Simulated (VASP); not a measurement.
Given:

```
CELL_PARAMETERS angstrom
      1.74979    -3.03072     0.00000
      1.74979     3.03072     0.00000
      0.00000     0.00000     6.05908
ATOMIC_POSITIONS crystal
  Ti 0.00000 0.00000 0.00000
  S  0.33333 0.66667 0.23537
  S  0.66667 0.33333 0.76463
```

The numbers are results of r2SCAN meta-GGA, VASP's PBE PAW potentials (set 64) (plane waves; VASP), not measurements. Numerical set-up: 520 eV cut-off, 7×7×4 Γ-centred mesh, Gaussian smearing of 0.050 eV, potentials Ti_sv S.

Problem. The ions and cell shape at fixed volume are relaxed. What does this cell relax into?

Solution. 
```
CELL_PARAMETERS angstrom
      1.72049    -2.97997     0.00000
      1.72049     2.97997     0.00000
      0.00000     0.00000     6.26722
ATOMIC_POSITIONS crystal
  Ti 0.00000 0.00000 0.00000
  S  0.33333 0.66667 0.22310
  S  0.66667 0.33333 0.77690
```
Space group P-3m1 (164), at a tolerance of 0.03 Å.

Problem. How much energy does the relaxation gain?

Solution. The energy (σ→0) changes by -17.6 meV/atom, in 5 ionic steps.

```json
[
 {"step": "1", "E(σ→0) (eV)": "-33.4192", "max force (eV/Å)": "0.628", "pressure (GPa)": "-5.15", "volume (Å³)": "64.26"},
 {"step": "2", "E(σ→0) (eV)": "-33.4484", "max force (eV/Å)": "0.291", "pressure (GPa)": "-3.54", "volume (Å³)": "64.26"},
 {"step": "3", "E(σ→0) (eV)": "-33.4579", "max force (eV/Å)": "0.034", "pressure (GPa)": "-1.96", "volume (Å³)": "64.26"},
 {"step": "4", "E(σ→0) (eV)": "-33.4682", "max force (eV/Å)": "0.020", "pressure (GPa)": "-1.34", "volume (Å³)": "64.26"},
 {"step": "5", "E(σ→0) (eV)": "-33.4719", "max force (eV/Å)": "0.001", "pressure (GPa)": "-0.67", "volume (Å³)": "64.26"}
]
```

The compound is TiS2 in the 1T layered structure. This cell is one point of a volume scan, at 1.06 of the reference volume. Symmetry was kept, so distortions that lower it aren't found.
